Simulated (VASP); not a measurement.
Calculation: PBEsol GGA, VASP's PBE PAW potentials (set 64) (plane waves; VASP).

VASP ran on this input.

### INCAR
```
SYSTEM = CsCdF3
PREC = Accurate; ENCUT = 400; LREAL = .FALSE.
LASPH = .TRUE.
EDIFF = 1E-6; NELM = 100; ALGO = Normal
LMAXMIX = 4
ISMEAR = 0; SIGMA = 0.01
GGA = PS
ISIF = 2
LWAVE = .FALSE.; LCHARG = .FALSE.
```

File KPOINTS:
```
Regular mesh
0
Gamma
4 4 4
0 0 0
```

### POSCAR
```
CsCdF3
1
    4.4868100000     0.0000000000     0.0000000000
    0.0000000000     4.4868100000     0.0000000000
    0.0000000000     0.0000000000     4.4868100000
Cs Cd F
1 1 3
Direct
  0.0000000000   0.0000000000   0.0000000000
  0.5000000000   0.5000000000   0.5000000000
  0.0000000000   0.5000000000   0.5000000000
  0.5000000000   0.0000000000   0.5000000000
  0.5000000000   0.5000000000   0.0000000000
```

POTCAR, in this order: Cs_sv Cd F (PBE.64 set). Program: vasp_std.

At this cut-off the stress carries a Pulay error, which pulls relaxed volumes low.

Task: What does the run give for the energy per atom (σ→0), pressure?

Result: 
```json
{
 "energy per atom (σ→0)": "-4050 meV/atom",
 "pressure": "-6.94 GPa"
}
```

**OSZICAR**
```
...
DAV:   8    -0.202767752104E+02    0.28307E-01   -0.46653E-01   549   0.571E+00    0.124E+00
DAV:   9    -0.202465201127E+02    0.30255E-01   -0.15007E-01   516   0.319E+00    0.218E-01
DAV:  10    -0.202475732489E+02   -0.10531E-02   -0.11921E-02   535   0.905E-01    0.147E-01
DAV:  11    -0.202477558808E+02   -0.18263E-03   -0.24790E-04   614   0.199E-01    0.884E-02
DAV:  12    -0.202477909080E+02   -0.35027E-04   -0.53735E-04   556   0.193E-01    0.121E-02
DAV:  13    -0.202477918798E+02   -0.97177E-06   -0.33861E-05   532   0.460E-02    0.659E-03
DAV:  14    -0.202477911421E+02    0.73767E-06   -0.15870E-06   408   0.932E-03
   1 F= -.20247791E+02 E0= -.20247791E+02  d E =-.681722E-25
```

The structure comes from a computed database's CsCdF3 entry (Pm-3m); how it stands against other phases isn't given here. The cell was not relaxed at this level. The run is one of a series of settings (KPOINTS 4×4×4 Γ-centred mesh against the base run), some of them coarse on purpose.
